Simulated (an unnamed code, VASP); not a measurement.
## Al108P107 (V_P) in two plane-wave programs

One calculation is typed for both programs; each brings its own data sets. How far apart do they land? The cell is taken from a series of runs on this material, whose earlier steps may have relaxed, scaled, displaced or heated it; both programs get it as it stands.

Calculated with the unnamed code; plane waves, with VASP 6.6.1 beside it; LDA.

## (1) Set-up

The cell holds 215 atoms: 108 Al and 107 P. Cell: a = 16.301 Å, b = 16.301 Å, c = 16.301 Å, α = 90.0°, β = 90.0°, γ = 90.0°. It derives from AlP (AlP (F-43m)). Nearest the centre at fractional (0.417, 0.417, 0.583): Al60 at 2.27 Å, Al54 at 2.27 Å, Al55 at 2.28 Å, Al57 at 2.28 Å, P163 at 3.79 Å, P166 at 3.79 Å, P161 at 3.79 Å, P165 at 3.79 Å.

## (2) the unnamed code: single point, LDA

The unnamed code runs on its default PAW (the set named soft_2) files.

A single point takes one fixed geometry, so differences don't come from the geometry; what else differs is listed under the comparison.

The input, input.yaml:

```yaml
crystal:
  lattice:
    - [16.30124751, 0.0, 0.0]
    - [0.0, 0.0, -16.30124751]
    - [0.0, 16.30124751, 0.0]
  atoms:
    - { symbol: Al, position: [-0.00024357091, -0.00013748991, -3.707466e-05] }
    - { symbol: Al, position: [-0.00029160563, 0.16665442016, 0.16655520517] }
    - { symbol: Al, position: [0.16653248353, -0.00018487113, 0.16656759724] }
    - { symbol: Al, position: [0.16651064047, 0.16663261394, -0.00012389088] }
    - { symbol: P, position: [0.0830640418, 0.08319743624, 0.24992565495] }
    - { symbol: P, position: [0.08321966735, 0.25003855361, 0.08325020071] }
    - { symbol: P, position: [0.24990023982, 0.0833216234, 0.08324183949] }
    - { symbol: P, position: [0.24974409719, 0.24988611271, 0.25006980233] }
    - { symbol: Al, position: [-0.00027485622, -0.00019777072, 0.3333909695] }
    - { symbol: Al, position: [-0.00020723123, 0.16663456253, 0.49999295627] }
    - { symbol: Al, position: [0.16645105065, -0.00011509488, 0.4999762818] }
    - { symbol: Al, position: [0.16630248057, 0.16652072548, 0.33320352189] }
    - { symbol: P, position: [0.08399710231, 0.08413093748, 0.58333254486] }
    - { symbol: P, position: [0.08320824475, 0.24991478581, 0.4166412511] }
    - { symbol: P, position: [0.24967508064, 0.08331841704, 0.41657377402] }
    - { symbol: P, position: [0.25183151636, 0.2519429263, 0.58261565797] }
    - { symbol: Al, position: [9.91653e-05, 0.00019792582, 0.66656213319] }
    - { symbol: Al, position: [-0.00018077635, 0.16662891049, 0.83319634628] }
    - { symbol: Al, position: [0.16651375719, -4.402207e-05, 0.8331984278] }
    - { symbol: Al, position: [0.16753444945, 0.16767400651, 0.66698356556] }
    - { symbol: P, position: [0.08317208181, 0.08330727761, 0.91652541764] }
    - { symbol: P, position: [0.08330283257, 0.25018668958, 0.74964718683] }
    - { symbol: P, position: [0.25004919059, 0.0834718906, 0.74965683118] }
    - { symbol: P, position: [0.2500529665, 0.25017271892, 0.91637099563] }
    - { symbol: Al, position: [7.608326e-05, 0.33327574502, -0.0003662446] }
    - { symbol: Al, position: [0.000102917, 0.49977405267, 0.16695954592] }
    - { symbol: Al, position: [0.16650887233, 0.33328505875, 0.16663567298] }
    - { symbol: Al, position: [0.16645211941, 0.49987925766, -7.727904e-05] }
    - { symbol: P, position: [0.08405556804, 0.41660806415, 0.250914855] }
    - { symbol: P, position: [0.08321680861, 0.58308117929, 0.08337706662] }
    - { symbol: P, position: [0.24971200383, 0.41658000922, 0.08326282036] }
    - { symbol: P, position: [0.25013402531, 0.58285722819, 0.25028141853] }
    - { symbol: Al, position: [-0.00021604681, 0.33330696251, 0.33339305618] }
    - { symbol: Al, position: [-0.0005286188, 0.49986988599, 0.49999054772] }
    - { symbol: Al, position: [0.16586907867, 0.33321720796, 0.49998891514] }
    - { symbol: Al, position: [0.16766871344, 0.50014932354, 0.33452073806] }
    - { symbol: P, position: [0.08289650338, 0.41653747157, 0.58332900169] }
    - { symbol: P, position: [0.08343038478, 0.58285303316, 0.41698611748] }
    - { symbol: P, position: [0.25196124966, 0.41581564164, 0.41882834015] }
    - { symbol: P, position: [0.2519354659, 0.58102896463, 0.58402129278] }
    - { symbol: Al, position: [-0.00056795589, 0.33323186536, 0.66662209587] }
    - { symbol: Al, position: [-0.00020545923, 0.49988000935, 0.83322856671] }
    - { symbol: Al, position: [0.16750250584, 0.33284889522, 0.83219203604] }
    - { symbol: Al, position: [0.16587961425, 0.49985419405, 0.66666600736] }
    - { symbol: P, position: [0.0839757667, 0.41651096179, 0.91572427716] }
    - { symbol: P, position: [0.08322379617, 0.58322730507, 0.74996155943] }
    - { symbol: P, position: [0.25177911846, 0.41720440213, 0.74796769828] }
    - { symbol: P, position: [0.24971739993, 0.58325491368, 0.91651926618] }
    - { symbol: Al, position: [-0.0002843139, 0.66644505209, 4.367665e-05] }
    - { symbol: Al, position: [-0.00018446892, 0.83317611724, 0.16665676089] }
    - { symbol: Al, position: [0.1665752024, 0.66639874401, 0.16676939966] }
    - { symbol: Al, position: [0.16654784466, 0.83328142678, 2.925583e-05] }
    - { symbol: P, position: [0.08323559394, 0.74974734544, 0.25008891733] }
    - { symbol: P, position: [0.08315200699, 0.91654398187, 0.083300404] }
    - { symbol: P, position: [0.24988456856, 0.74976357119, 0.08337715398] }
    - { symbol: P, position: [0.24988501482, 0.91645935647, 0.25006476806] }
    - { symbol: Al, position: [-7.543808e-05, 0.66640620491, 0.33342614734] }
    - { symbol: Al, position: [8.922039e-05, 0.83287889283, 0.50005105676] }
    - { symbol: Al, position: [0.16765142232, 0.66534319163, 0.49968839346] }
    - { symbol: Al, position: [0.16657084088, 0.8330668734, 0.33342850565] }
    - { symbol: P, position: [0.08403247239, 0.74894368217, 0.58323946631] }
    - { symbol: P, position: [0.08322284993, 0.91645806135, 0.41675700073] }
    - { symbol: P, position: [0.25013324871, 0.74956949056, 0.41698616929] }
[... 37 lines left out ...]
    - { symbol: Al, position: [0.49972520534, 0.49988403649, 0.00023622618] }
    - { symbol: P, position: [0.41645595868, 0.41651617235, 0.24975599008] }
    - { symbol: P, position: [0.41639304469, 0.58324543824, 0.08328208592] }
    - { symbol: P, position: [0.58311993624, 0.41660106215, 0.08330386719] }
    - { symbol: P, position: [0.58310089032, 0.58324981572, 0.25006116145] }
    - { symbol: Al, position: [0.33309604668, 0.33320584673, 0.33271919959] }
    - { symbol: Al, position: [0.33597315892, 0.49708901391, 0.50276951752] }
    - { symbol: Al, position: [0.49730419187, 0.33567643668, 0.50242637039] }
    - { symbol: Al, position: [0.49976479634, 0.49989988467, 0.33268847408] }
    - { symbol: P, position: [0.41717154098, 0.58107811423, 0.41875861408] }
    - { symbol: P, position: [0.58105949765, 0.41725406541, 0.41864165302] }
    - { symbol: P, position: [0.58098798222, 0.58109753871, 0.58259646998] }
    - { symbol: Al, position: [0.33563661137, 0.33578258879, 0.66413353779] }
    - { symbol: Al, position: [0.33304581131, 0.49988081036, 0.83388922701] }
    - { symbol: Al, position: [0.49977053011, 0.33319281073, 0.83389158437] }
    - { symbol: Al, position: [0.49702243527, 0.49718334664, 0.66391254278] }
    - { symbol: P, position: [0.41640980481, 0.4165446662, 0.91681479412] }
    - { symbol: P, position: [0.41571501874, 0.58109812154, 0.747887865] }
    - { symbol: P, position: [0.58094746535, 0.41581355453, 0.74782318928] }
    - { symbol: P, position: [0.58276758557, 0.58289990016, 0.91635365472] }
    - { symbol: Al, position: [0.3330869982, 0.66650810493, -4.885281e-05] }
    - { symbol: Al, position: [0.33320983804, 0.83288736564, 0.16693972738] }
    - { symbol: Al, position: [0.49969330995, 0.66647392463, 0.16662718541] }
    - { symbol: Al, position: [0.49971329799, 0.83288802731, -0.00036119388] }
    - { symbol: P, position: [0.41637732983, 0.74894792662, 0.25089327597] }
    - { symbol: P, position: [0.41643895834, 0.91657578195, 0.08328474536] }
    - { symbol: P, position: [0.58294231508, 0.74974422759, 0.0832445714] }
    - { symbol: P, position: [0.58293324539, 0.91655962782, 0.25009281595] }
    - { symbol: Al, position: [0.33283046405, 0.66535530986, 0.33449195023] }
    - { symbol: Al, position: [0.33311682872, 0.83351964484, 0.49999559382] }
    - { symbol: Al, position: [0.49977481936, 0.66710613122, 0.49996883654] }
    - { symbol: Al, position: [0.49967332222, 0.8332016747, 0.33339767945] }
    - { symbol: P, position: [0.41644869677, 0.75007077768, 0.58330869062] }
    - { symbol: P, position: [0.41637891271, 0.91659336628, 0.41659367644] }
    - { symbol: P, position: [0.58306124361, 0.7497813816, 0.41664635888] }
    - { symbol: P, position: [0.58311765495, 0.91656292354, 0.58329693927] }
    - { symbol: Al, position: [0.33311250574, 0.66709651691, 0.66662632247] }
    - { symbol: Al, position: [0.33311666323, 0.83318915359, 0.83321911585] }
    - { symbol: Al, position: [0.50007603411, 0.66541512136, 0.83215543751] }
    - { symbol: Al, position: [0.49974516959, 0.83352532834, 0.66663300377] }
    - { symbol: P, position: [0.41645625153, 0.74897895829, 0.9157241639] }
    - { symbol: P, position: [0.41641447518, 0.91657537904, 0.74999172132] }
    - { symbol: P, position: [0.58277229577, 0.74961491735, 0.74963461321] }
    - { symbol: P, position: [0.58296478448, 0.91649296775, 0.91649847923] }
    - { symbol: Al, position: [0.66634031339, -0.00018204959, 1.48809e-05] }
    - { symbol: Al, position: [0.66639817301, 0.16658566659, 0.16669500967] }
    - { symbol: Al, position: [0.8331360352, -0.00017527961, 0.16661023912] }
    - { symbol: Al, position: [0.83315911659, 0.16664959299, 7.61246e-06] }
    - { symbol: P, position: [0.74969909649, 0.0832608933, 0.25004095388] }
    - { symbol: P, position: [0.7496372015, 0.25003443389, 0.08332024456] }
    - { symbol: P, position: [0.91642115075, 0.08327514251, 0.08328780558] }
    - { symbol: P, position: [0.91641908768, 0.25003210425, 0.25009996443] }
    - { symbol: Al, position: [0.66636048619, -8.73969e-05, 0.33335718128] }
    - { symbol: Al, position: [0.66530862705, 0.16766164802, 0.49956717098] }
    - { symbol: Al, position: [0.83274494687, 0.00021369404, 0.49999590311] }
    - { symbol: Al, position: [0.83305483584, 0.16659527805, 0.33334665762] }
    - { symbol: P, position: [0.74882038278, 0.08414463086, 0.58324521621] }
    - { symbol: P, position: [0.74952850752, 0.25015851897, 0.41689140353] }
    - { symbol: P, position: [0.91640870747, 0.08331907566, 0.41677122166] }
    - { symbol: P, position: [0.91640090227, 0.24986529583, 0.5832782306] }
    - { symbol: Al, position: [0.66638489712, -0.0001301123, 0.6665998017] }
    - { symbol: Al, position: [0.66649084676, 0.16650129635, 0.83338316239] }
    - { symbol: Al, position: [0.8331456437, -0.0001969904, 0.83319113488] }
    - { symbol: Al, position: [0.83306859139, 0.16661215285, 0.66658626958] }
    - { symbol: P, position: [0.74977671142, 0.08320344585, 0.91663668009] }
    - { symbol: P, position: [0.74965148525, 0.24988301788, 0.74997330536] }
    - { symbol: P, position: [0.9164498078, 0.08331884362, 0.74980358031] }
    - { symbol: P, position: [0.91645317116, 0.25004355115, 0.91648937603] }
    - { symbol: Al, position: [0.66635503003, 0.33330421256, -4.025787e-05] }
    - { symbol: Al, position: [0.66638278801, 0.49989750588, 0.16665725324] }
    - { symbol: Al, position: [0.8327862583, 0.3332305663, 0.16695598249] }
    - { symbol: Al, position: [0.83274379233, 0.49982532419, -0.00038044915] }
    - { symbol: P, position: [0.74887502576, 0.4165230206, 0.2508475837] }
    - { symbol: P, position: [0.74966179086, 0.58310045218, 0.08324944881] }
    - { symbol: P, position: [0.91641283698, 0.41655369076, 0.08328933072] }
    - { symbol: P, position: [0.91652429471, 0.58309502772, 0.25006773522] }
    - { symbol: Al, position: [0.66534298142, 0.33283546661, 0.33436223664] }
    - { symbol: Al, position: [0.66701830274, 0.49994116714, 0.49990751632] }
    - { symbol: Al, position: [0.83336534559, 0.33323239916, 0.49993061084] }
    - { symbol: Al, position: [0.83308284556, 0.49991098794, 0.33330768415] }
    - { symbol: P, position: [0.74992271668, 0.41654884826, 0.58324639659] }
    - { symbol: P, position: [0.74965848394, 0.58329044642, 0.41655755091] }
    - { symbol: P, position: [0.91640024984, 0.41660564149, 0.41659178918] }
    - { symbol: P, position: [0.91640253207, 0.58324753435, 0.58326925391] }
    - { symbol: Al, position: [0.66700329893, 0.3332033529, 0.66661407165] }
    - { symbol: Al, position: [0.66522468575, 0.50021412988, 0.83210309193] }
    - { symbol: Al, position: [0.83307929696, 0.33329920025, 0.83321438002] }
    - { symbol: Al, position: [0.83334298887, 0.49988456754, 0.6665850925] }
    - { symbol: P, position: [0.74880349141, 0.41662084297, 0.91567633552] }
    - { symbol: P, position: [0.74947080039, 0.582904485, 0.74964045025] }
    - { symbol: P, position: [0.91641101552, 0.41659880708, 0.74997586546] }
    - { symbol: P, position: [0.91638976452, 0.58307989768, 0.91652620339] }
    - { symbol: Al, position: [0.6663229238, 0.66644089273, -0.00013089172] }
    - { symbol: Al, position: [0.66631320128, 0.83325562783, 0.16656585296] }
    - { symbol: Al, position: [0.83317846342, 0.66645972024, 0.16657732439] }
    - { symbol: Al, position: [0.83310121785, 0.83318852418, -2.600701e-05] }
    - { symbol: P, position: [0.74978397032, 0.74991549627, 0.24993136099] }
    - { symbol: P, position: [0.74969126893, 0.91653204319, 0.08329387175] }
    - { symbol: P, position: [0.91644614711, 0.74983218248, 0.08331119096] }
    - { symbol: P, position: [0.91645724278, 0.91652043505, 0.25002219048] }
    - { symbol: Al, position: [0.6664535618, 0.66668911824, 0.33321088872] }
    - { symbol: Al, position: [0.66634355372, 0.83317384127, 0.50000716984] }
    - { symbol: Al, position: [0.83308996426, 0.66651039008, 0.49995702016] }
    - { symbol: Al, position: [0.83317707402, 0.83325094926, 0.33339348066] }
    - { symbol: P, position: [0.74883517759, 0.74893910931, 0.58332716909] }
    - { symbol: P, position: [0.74964425922, 0.91655711162, 0.41677165882] }
    - { symbol: P, position: [0.91651878516, 0.74974833394, 0.4167507166] }
    - { symbol: P, position: [0.91641223015, 0.91654369041, 0.58329052633] }
    - { symbol: Al, position: [0.66526228228, 0.66538790849, 0.666934582] }
    - { symbol: Al, position: [0.66634426805, 0.83308765523, 0.8332110502] }
    - { symbol: Al, position: [0.83300810713, 0.66642584447, 0.83319865338] }
    - { symbol: Al, position: [0.83277038263, 0.83284315425, 0.66655271385] }
    - { symbol: P, position: [0.74967071649, 0.7497586958, 0.91653749302] }
    - { symbol: P, position: [0.74964865074, 0.91647116109, 0.74981685818] }
    - { symbol: P, position: [0.91638326775, 0.74973059989, 0.74981389339] }
    - { symbol: P, position: [0.91641740889, 0.91653266588, 0.9165675579] }
  host:
    repeats: [3, 3, 3]
    atoms:
      - { symbol: Al, position: [0.0, 0.0, 0.0] }
      - { symbol: Al, position: [0.0, 0.5, 0.5] }
      # ... 6 more atoms of the perfect host
basis:
  ecutwfc: 420
  xc_grid: 2
hamiltonian:
  xc: lda
kpoints:
  mp_grid: { grid: [1, 1, 1] }
magnetization:
  spin_polarized: true
  initial_magnetization: 1
  spin_locking: { lock_magnetization: hard }
scf:
  occupations: { method: fermi_dirac, width: 0.01 }
  max_iter: 100
output:
  forces: true
  charged_corrections:
    epsilon: 8.28
    static_epsilon: 10.4
    defect_position: [0.416667, 0.416667, 0.583333]
checkpoint:
  read: "../q0_M1.relax_smeared.run"
  write: "../cc1.q0_M1.l1.4.run"
  compress: false
  write_wavefunctions: false
  write_every: 100000
```

The run is started by

```
$ dft run input.yaml --threads 4 --pin off --max-ram 18841MiB --backend cpu --events-out ev --progress --plain --runs-dir out
```

Numbers of over 12 decimals in the logs are rounded to 6 here.

What it wrote:

```text
Warning: checkpoint.read: the run can stay near the saved state's solution: 215 site(s) moved relative to the saved geometry (max |Δs| = 7.126e-4 fractional); the SCF starts from the saved state under `checkpoint.density_extrapolation: transplant`, in force with no word given; its orbitals are not used off its sites. A run without `checkpoint.read` takes nothing of the state. A lower free energy from it at the same positions (and U, V and field ramp, if any), with starting moments typed, shows a solution that this start missed, and an equal or higher one rules none out (checkpoint.read, Limitations, in the input reference)
Engine: dft, aarch64-unknown-linux-gnu
Pseudopotentials: kind: paw
Pseudopotential: Al, paw, valence charge 3, recommended cutoff 420 eV (normal), Al.paw
Pseudopotential: P, paw, valence charge 5, recommended cutoff 420 eV (normal), P.paw
Functional definition: SPW92
  exchange = slater_x
  correlation = pw_c
Crystal: 215 atoms, lattice volume = 4331.741 Å³
Basis set: ecut = 420 eV, 84823 PW (Γ), exchange–correlation on 240×240×240 points (8 copies of the dense FFT grid, shifted against one another)
Bands: 645, of which v1, the nominal top of the filled ones, is band 430 counted from 1 (429 counted from 0)
Symmetry: 1 space group operations
Space group: P1 (ITA 1), of the structure as read, at distance tolerance 1.6e-4 Å
Magnetic group: BNS 1.1 (UNI 1), of the structure as read, at distance tolerance 1.6e-4 Å
k-points: 1
Non-local potential: Al, projectors of the file, l = 0: 2, l = 1: 2, l = 2: 1
Non-local potential: P, projectors of the file, l = 0: 2, l = 1: 2, l = 2: 2
PAW form: soft (Blöchl's): semilocal exchange-correlation on the pseudo side does not see the compensation charge
PAW frozen core: Al, regenerated for the run's functional, and the local potential with it (the file was generated under x = pbe(κ = 0.804, μ = 0.219515), c = pbe(β = 0.066725))
PAW frozen core: P, regenerated for the run's functional, and the local potential with it (the file was generated under x = pbe(κ = 0.804, μ = 0.219515), c = pbe(β = 0.066725))
PAW one-centre angular grid: Al, 110 points (default); XC on 64 Gauss nodes
PAW one-centre angular grid: P, 110 points (default); XC on 64 Gauss nodes
Initial density: read from a saved state, or passed on in memory by an earlier SCF of this step, an earlier step, the calling program or the single point that the run made first, carried with its atoms to this geometry
Starting moments: Σ|m| = 1 μB on 215 of 215 sites; this step starts from the density that it was given
Initial wavefunctions: pseudopotential atomic-orbital guess
Functional: x = slater, c = lda
iter 1 solved again at ethr=1.98e-7 eV; its pass at ethr=3.10e-3 eV (dr2=1.70e-3 eV) is discarded
SCF iter   1: F=—  HF=-133193.324648 eV  |F-HF|=—  |Δ(HF+E_count)|=         —  Δρ=8.48e-5 (↑8.19e-5 ↓8.48e-5)  dr2=1.59e-3  dr2_m=2.47e-6  M=1.000 μB ∫|m|=1.022 μB  β_m=0.30  ethr=1.98e-7  ⟨swp⟩=7.0  Hψ=11968  notcnv=0
preconditioner: auto → Resta (q_TF=auto, 2.083 Å⁻¹)  ε∞=4.9  [insulator: Δε(μ)=1.446 eV  Ē_g=8.419 eV  σ=0.010 eV  W_gap=0.52  n_scr=690 (ndim 8)  ℏωp=16.5 eV  f_vac=0.000  D(μ)=53.88/eV (n_scr^D=250)  ε∞_Penn≈4.9]
spin=Collinear: Resta preconditioning applied to the charge; magnetization (m = ρ↑ − ρ↓) channel mixes plain (no charge-response kernel on spin).
SCF iter   2: F=—  HF=-133193.324418 eV  |F-HF|=—  |Δ(HF+E_count)|=   2.31e-4  Δρ=6.09e-5 (↑5.85e-5 ↓6.09e-5)  dr2=7.34e-4  dr2_m=1.62e-6  M=1.000 μB ∫|m|=1.022 μB  β_m=0.63  ethr=1.86e-7  ⟨swp⟩=2.0  Hψ=1596  notcnv=0
SCF iter   3: F=—  HF=-133193.324252 eV  |F-HF|=—  |Δ(HF+E_count)|=   1.66e-4  Δρ=1.04e-5 (↑9.94e-6 ↓1.04e-5)  dr2=2.38e-5  dr2_m=1.72e-7  M=1.000 μB ∫|m|=1.020 μB  β_m=0.72  ethr=8.55e-8  ⟨swp⟩=2.0  Hψ=2214  notcnv=0
SCF iter   4: F=—  HF=-133193.324441 eV  |F-HF|=—  |Δ(HF+E_count)|=   1.89e-4  Δρ=2.16e-6 (↑2.16e-6 ↓2.08e-6)  dr2=1.31e-6  dr2_m=1.16e-8  M=1.000 μB ∫|m|=1.020 μB  β_m=0.80  ethr=2.77e-9  ⟨swp⟩=3.0  Hψ=2368  notcnv=0
SCF iter   5: F=—  HF=-133193.324441 eV  |F-HF|=—  |Δ(HF+E_count)|=   1.88e-7  Δρ=8.02e-7 (↑8.02e-7 ↓7.02e-7)  dr2=1.30e-7  dr2_m=7.54e-10  M=1.000 μB ∫|m|=1.020 μB  β_m=0.88  ethr=1.53e-10  ⟨swp⟩=2.0  Hψ=2150  notcnv=0
SCF iter   6: F=-133193.324441 eV  HF=-133193.324441 eV  |F-HF|=6.49e-9  |Δ(HF+E_count)|=   3.96e-9  Δρ=1.57e-7 (↑1.51e-7 ↓1.57e-7)  dr2=1.05e-8  dr2_m=5.98e-12  M=1.000 μB ∫|m|=1.020 μB  ethr=1.16e-11  ⟨swp⟩=7.0  Hψ=4055  notcnv=0
SCF 1 converged in 6 iterations: F = -133193.324441 eV  dr2 = 1.05e-8
  greatest PAW one-centre occupation: 0.779 electrons in one spin orbital (limit 2), on the P atom at site 46 (counted from 0), in its partial waves of l = 0
SCF converged after 6 iterations
[...]
k-point 0 ↓: bands = [... 426 lower, 4.9460, 4.9461, 4.9463, 6.4056, 6.4057, 6.4235, 6.6981, 6.6998, ... 211 higher]
```

Wall time 3.8 min (4 threads of Arm Neoverse V2, shared host); peak memory 11 GiB.

(Continued in part 2 of 2.)

[Lines on the potential files, build, host, timing and source positions are cut from VASP's logs without a mark.]

[Logs are printed without paths, hosts, clocks, repeated set-up lines and the standing remarks that a program may print on its own settings, such as how far it seeks lower states.]

[Hosts, paths, dates, database ids (printed as entryN), source tags and the programs' standing remarks are cut or masked in the printed files.]

[VASP runs that did not converge can be left out without a line of their own.]
